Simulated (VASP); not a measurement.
A slab of WS₂ (9 atoms) lies on a slab of Pt (16 atoms), which is strained to the upper slab's lattice; vacuum lies outside, and all atoms relax. 3 lateral placings were started, but they differ only by translations of the Pt surface lattice, so they are the same registry and don't show how the energy depends on placing. The work of adhesion counts from the two slabs relaxed apart in the same cell; bare or polar faces keep loose bonds or charge there, which raises it. All values below come from PBE GGA with D3 dispersion (Becke-Johnson damping), VASP's PBE PAW potentials (set 64) (plane waves; VASP 6.6.1). Settings: PREC = Normal, LREAL = Auto, 350 eV cut-off, 5×5×1 Γ-centred mesh, first-order Methfessel-Paxton smearing of 0.10 eV, potentials Pt W S.

The placing of lowest energy ends as:

```
Pt16W3S6
1.0
    5.45596     0.00000     0.00000
   -2.72798     4.72500     0.00000
    0.00000     0.00000    27.84356
Pt W S
16 3 6
Direct
  0.00000   0.00000   0.26951
  0.16791   0.33371   0.35402
  0.33534   0.16556   0.43690
  0.00000   0.00000   0.51866
  0.00009   0.50030   0.26942
  0.16580   0.83209   0.35402
  0.33333   0.66667   0.43779
  0.00020   0.50905   0.52285
  0.50020   0.99991   0.26942
  0.66667   0.33333   0.35386
  0.83444   0.16978   0.43690
  0.50885   0.99980   0.52285
  0.49970   0.49980   0.26942
  0.66629   0.83420   0.35402
  0.83022   0.66466   0.43690
  0.49095   0.49115   0.52285
  0.33215   0.99994   0.66647
  0.66778   0.66785   0.66647
  0.00006   0.33222   0.66647
  0.33433   0.33430   0.72312
  0.33766   0.33740   0.60947
  0.66570   0.00003   0.72312
  0.66260   0.00026   0.60947
  0.99997   0.66567   0.72312
  0.99974   0.66234   0.60947
```

Give the work of adhesion of this placing.

1.24 J/m². At 2.41 Å the slabs sit closer than in a purely van der Waals contact. The three rows agree because they are equivalent by symmetry; other registries weren't tried.
```tsv
placing	work of adhesion (J/m²)	distance between the slabs (Å)	work function on the WS2 side (eV)	on the Pt side (eV)
1	1.24	2.41	4.75	5.76
2	1.24	2.41	4.75	5.76
3	1.24	2.42	4.75	5.76
```

Runs of the series that failed, ran out of time, didn't relax or are held back are left out.
